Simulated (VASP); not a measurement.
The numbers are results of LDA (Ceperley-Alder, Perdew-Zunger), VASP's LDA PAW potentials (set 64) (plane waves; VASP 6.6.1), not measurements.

The input files of a VASP run:

**POSCAR**
```
CdI2
1
    2.0833495876    -3.6084676087     0.0000000000
    2.0833495876     3.6084676087     0.0000000000
    0.0000000000     0.0000000000     6.6426940578
Cd I
1 2
Direct
  0.0000000000   0.0000000000   0.0000000000
  0.3333330000   0.6666670000   0.2547151981
  0.6666670000   0.3333330000   0.7452848019
```

**KPOINTS**
```
Automatic mesh
0
Gamma
6 6 3
0 0 0
```

INCAR:
```
SYSTEM = CdI2
PREC = Accurate
ENCUT = 400
EDIFF = 1E-8
NELM = 100
ALGO = Normal
LREAL = .FALSE.
LASPH = .TRUE.
ISMEAR = 0
SIGMA = 0.05
LMAXMIX = 4
LWAVE = .FALSE.
LCHARG = .FALSE.
IBRION = 1
ISIF = 2
NSW = 30
EDIFFG = -0.001
```

POTCAR, in this order: Cd I (LDA.64 set). Program: vasp_std.

Task: What will the output report for the number of irreducible k-points (NKPTS), largest plane-wave count, number of space-group operations, FFT grid (NGX, NGY, NGZ)?

Result: 
The number of irreducible k-points (NKPTS) is 17 and the largest plane-wave count is 1828. The number of space-group operations comes out as 12. The FFT grid (NGX, NGY, NGZ) is 28 × 28 × 48.

The compound is CdI2 in the 1T layered structure. This run relaxes the ions in a fixed cell. Symmetry was kept, so distortions that lower it aren't found. The start is the result of an earlier pass.
